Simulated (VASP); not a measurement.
A convergence study with VASP on Sn (beta): a few settings are varied, all else stays as given below, so the limit is that of these other settings. The cell's lengths are 1 % over those of the tabulated start and one atom is moved, so it is off equilibrium.

```
CELL_PARAMETERS angstrom
     -2.94415     2.94415     1.60590
      2.94415    -2.94415     1.60590
      2.94415     2.94415    -1.60590
ATOMIC_POSITIONS crystal
  Sn 0.25000 0.75000 0.50000
  Sn 0.00000 0.01029 0.01029
```

These are PBE GGA, VASP's PBE PAW potentials (set 64) (plane waves; VASP 6.6.1) values and carry that method's errors. The last row used: 900 eV cut-off, 10×10×10 Γ-centred mesh, first-order Methfessel-Paxton smearing of 0.10 eV, potentials Sn.

Energies of different potentials or hybrids have different zeros.

```csv
setting,E (eV/atom),pressure (GPa),largest force (eV/Å),plane waves
"ENCUT = 520, POTCAR Sn_d",-3.7997,1.05,0.220,1516
"ENCUT = 700, POTCAR Sn_d",-3.7997,1.10,0.220,2375
"ENCUT = 900, POTCAR Sn_d",-3.7997,1.12,0.220,3456
"ENCUT = 300, POTCAR Sn",[?],1.05,0.222,673
"ENCUT = 400, POTCAR Sn",[?],1.05,0.222,1029
"ENCUT = 520, POTCAR Sn",-3.7896,1.05,0.222,1516
"ENCUT = 700, POTCAR Sn",-3.7896,1.05,0.222,2375
"ENCUT = 900, POTCAR Sn",-3.7896,1.05,0.222,3456
```

Complete the blanks.

- ENCUT = 400, POTCAR Sn, E (eV/atom): -3.7895
- ENCUT = 300, POTCAR Sn, E (eV/atom): -3.7894

Left out are rungs that failed or repeat a setting and relaxations that didn't move; long series are thinned to 24 rows.

The compound is Sn in the beta structure. The cell was not relaxed at this level, it is distorted from the ideal structure.
